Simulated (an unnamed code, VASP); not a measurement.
# One calculation of BaSc2C2, two programs

File INCAR:

```
ALGO = Normal
EDIFF = 1E-6
EDIFFG = -0.04
ENCUT = 600
GGA = PE
IBRION = 2
ISIF = 3
ISMEAR = 0
LASPH = True
LCHARG = False
LREAL = False
LWAVE = False
NELM = 100
NSW = 90
PREC = Accurate
SIGMA = 0.1
```

File KPOINTS:

```
k-points
0
Gamma
  4 4 4
```

Contents of POSCAR:

```
BaSc2C2
1.0
    4.3068027700      0.0000000000      0.0000000000
    0.0000000000      4.3068027700      0.0000000000
    0.0000000000      0.0000000000      5.9133505400
Ba Sc C
1 2 2
Direct
    0.0000000000      0.0000000000      0.0000000000
    0.5000000000      0.0000000000      0.5000000000
    0.0000000000      0.5000000000      0.5000000000
    0.5000000000      0.5000000000      0.8027901100
    0.5000000000      0.5000000000      0.1972098900
```

Input for the unnamed code:

```yaml
crystal:
  lattice:
    - [4.30680277, 0.0, 0.0]
    - [0.0, 4.30680277, 0.0]
    - [0.0, 0.0, 5.91335054]
  atoms:
    - { symbol: Ba, position: [0.0, 0.0, 0.0] }
    - { symbol: Sc, position: [0.5, 0.0, 0.5] }
    - { symbol: Sc, position: [0.0, 0.5, 0.5] }
    - { symbol: C, position: [0.5, 0.5, 0.80279011] }
    - { symbol: C, position: [0.5, 0.5, 0.19720989] }
basis:
  ecutwfc: 420
kpoints:
  mp_grid: { grid: [4, 4, 4] }
hamiltonian:
  xc: pbe
scf:
  occupations: { method: gaussian, width: 0.1 }
  lower_state_search: "off"
output:
  forces: true
  stress: true
  eigenvalues: true
relax:
  adjacent_minimum: "off"
  f_tol: 0.04
  max_steps: 70
  cell: { stress_tol: 0.4 }
```

Change from the starting cell: species swapped into the CeMg2Si2 type (P4/mmm, No. 123).

Alike in both runs: task relaxation of cell and atoms; functional PBE; k mesh 4 × 4 × 4; occupations gaussian, width 0.1 eV; no spin polarisation.

```csv
,VASP,unnamed code
version,VASP 6.6.1,unnamed code
potentials or method,"VASP PAW PBE potentials, release 64 (Ba_sv, Sc_sv, C)","scalar-relativistic, plane waves, PAW"
plane-wave cutoff (eV),600,420
valence electrons in the cell,40,40
```

The unnamed code gave:

```
gap on the k mesh at the Fermi level, each at its own relaxed structure (eV) : none
relaxed volume (Å³/atom)                                                     : 22.02
relaxed cell length with the largest relative difference (Å)                 : 6.056
energy change over the relaxation (meV/atom)                                 : -668
```

Question: Which values does VASP return?

Answer: gap on the k mesh at the Fermi level, each at its own relaxed structure (eV): none; relaxed volume (Å³/atom): 17.28; relaxed cell length with the largest relative difference (Å): 4.916; energy change over the relaxation (meV/atom): -441.

A gap of «none» marks a metal or a gap that the smearing closes. One of these differences is far larger than is usual between the two programs; its cause wasn't traced.

Caveats: the k mesh is coarse (spacing up to 0.36 Å⁻¹), so the values aren't converged; the volume moved by over 15 % (VASP). The runs have no spin-orbit coupling, so splittings on Ba are missing.

Cost of the runs:

- unnamed code: 54 s of wall time on 1 thread of an Intel Xeon Platinum 8488C (Sapphire Rapids), started by `dft run input.yaml --threads 1 --pin off --max-ram 2048MiB --backend cpu --events-out ev --progress --plain --runs-dir out`.

Each time is that of a single run on a host shared with other jobs, which can slow it. The unnamed code's time covers its whole relaxation, of 12 steps. The unnamed code was a development build. These times show the scale of the cost.
